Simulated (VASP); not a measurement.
Computed with PW91 GGA, VASP's PBE PAW potentials (set 64) (plane waves; VASP).

VASP ran on this input.

### POSCAR
```
Si
5.4134750
  0.0000000000   0.5000000311   0.5000000311
  0.5000000311   0.0000000000   0.5000000311
  0.5000000311   0.5000000311   0.0000000000
Si
2
Cartesian
  0.0000000000   0.0000000000   0.0000000000
  0.2500000156   0.2500000156   0.2500000156
```

**KPOINTS**
```
K-points
0
Gamma
 8 8 8
```

### INCAR
```
SYSTEM  =  Si
PREC  =  Accurate; ENCUT  =  520; LREAL  =  .FALSE.
LASPH  =  .TRUE.
EDIFF  =  1E-7; NELM  =  100; ALGO  =  Normal
ISMEAR  =  0; SIGMA  =  0.05
GGA  =  91
ISIF  =  2
LWAVE  =  .FALSE.; LCHARG  =  .FALSE.
```

POTCAR, in this order: Si (PBE.64 set). Program: vasp_std.

What VASP printed:

**OSZICAR**
```
       N       E                     dE             d eps       ncg     rms          rms(c)
DAV:   1     0.656206331167E+01    0.65621E+01   -0.32352E+03   464   0.765E+02
DAV:   2    -0.107991925450E+02   -0.17361E+02   -0.16579E+02   752   0.810E+01
DAV:   3    -0.110075641714E+02   -0.20837E+00   -0.20837E+00   584   0.112E+01
DAV:   4    -0.110085908251E+02   -0.10267E-02   -0.10267E-02   752   0.842E-01
DAV:   5    -0.110085919340E+02   -0.11089E-05   -0.11090E-05   632   0.203E-02    0.471E+00
DAV:   6    -0.108774678520E+02    0.13112E+00   -0.93674E-02   560   0.159E+00    0.290E+00
DAV:   7    -0.108176569820E+02    0.59811E-01   -0.18024E-01   568   0.230E+00    0.226E-01
DAV:   8    -0.108184242948E+02   -0.76731E-03   -0.44766E-03   528   0.498E-01    0.679E-02
DAV:   9    -0.108185169846E+02   -0.92690E-04   -0.12628E-04   680   0.923E-02    0.599E-02
DAV:  10    -0.108185391530E+02   -0.22168E-04   -0.38324E-05   528   0.440E-02    0.228E-02
DAV:  11    -0.108185385732E+02    0.57987E-06   -0.47951E-07   720   0.531E-03    0.620E-03
DAV:  12    -0.108185385341E+02    0.39060E-07   -0.85825E-08   528   0.260E-03
   1 F= -.10818539E+02 E0= -.10818539E+02  d E =-.206362E-13
```

**OUTCAR**
```
------------------------ aborting loop because EDIFF is reached ----------------------------------------
  FORCE on cell =-STRESS in cart. coord.  units (eV):
  Direction    XX          YY          ZZ          XY          YZ          ZX
  --------------------------------------------------------------------------------------
  Total        0.7184271      0.7184271      0.7184271     -0.0000000      0.0000000      0.0000000
  in kB       29.0218304     29.0218304     29.0218304     -0.0000000      0.0000000      0.0000000
  external PRESSURE =      29.0218304 kB  Pullay stress =       0.0000000 kB
  volume of cell :       39.66
      direct lattice vectors                 reciprocal lattice vectors
     0.000000000  2.706737669  2.706737669    -0.184724218  0.184724218  0.184724218
     2.706737669  0.000000000  2.706737669     0.184724218 -0.184724218  0.184724218
     2.706737669  2.706737669  0.000000000     0.184724218  0.184724218 -0.184724218
 POSITION                                       TOTAL-FORCE (eV/Angst)
 -----------------------------------------------------------------------------------
      0.00000      0.00000      0.00000         0.000000      0.000000      0.000000
      1.35337      1.35337      1.35337        -0.000000     -0.000000     -0.000000
 -----------------------------------------------------------------------------------
    total drift:                                0.000000      0.000000     -0.000000
  FREE ENERGIE OF THE ION-ELECTRON SYSTEM (eV)
  ---------------------------------------------------
  free  energy   TOTEN  =       -10.8185385341 eV

  energy  without entropy=      -10.8185385341  energy(sigma->0) =      -10.81853853
```
(Selected blocks of OUTCAR.)

### OUTCAR
```
 val. band max:        5.8786740126   @ k =   0.0000   0.0000   0.0000

 cond. band min:       6.4961879408   @ k =   0.3750   0.3750   0.0000


 Fermi energy:         6.1174411981

 k-point     1 :       0.0000    0.0000    0.0000
  band No.  band energies     occupation
      1      -6.1273      2.00000
      2       5.8787      2.00000
      3       5.8787      2.00000
      4       5.8787      2.00000
      5       8.4686      0.00000
      6       8.4686      0.00000
      7       8.4686      0.00000
      8       9.3567      0.00000

 k-point     2 :       0.1250    0.0000    0.0000
  band No.  band energies     occupation
      1      -5.9216      2.00000
      2       4.2842      2.00000
      3       5.5896      2.00000
      4       5.5896      2.00000
      5       8.4227      0.00000
      6       8.8946      0.00000
      7       8.8946      0.00000
      8      10.6764      0.00000

 k-point     3 :       0.2500    0.0000    0.0000
  band No.  band energies     occupation
      1      -5.3215      2.00000
      2       1.9464      2.00000
      3       5.1180      2.00000
      4       5.1180      2.00000
      5       7.9523      0.00000
      6       9.4130      0.00000
      7       9.4130      0.00000
      8      12.8717      0.00000

 k-point     4 :       0.3750    0.0000    0.0000
  band No.  band energies     occupation
      1      -4.4199      2.00000
      2      -0.0866      2.00000
      3       4.7903      2.00000
      4       4.7903      2.00000
      5       7.5887      0.00000
      6       9.3527      0.00000
      7       9.3527      0.00000
      8      13.7872      0.00000

 k-point     5 :       0.5000    0.0000    0.0000
  band No.  band energies     occupation
      1      -3.7743      2.00000
      2      -1.1186      2.00000
      3       4.6781      2.00000
      4       4.6781      2.00000
      5       7.4607      0.00000
      6       9.2391      0.00000
      7       9.2391      0.00000
...
```

The compound is Si in the diamond structure. This cell is one point of a volume scan, at 0.97 of the reference volume.
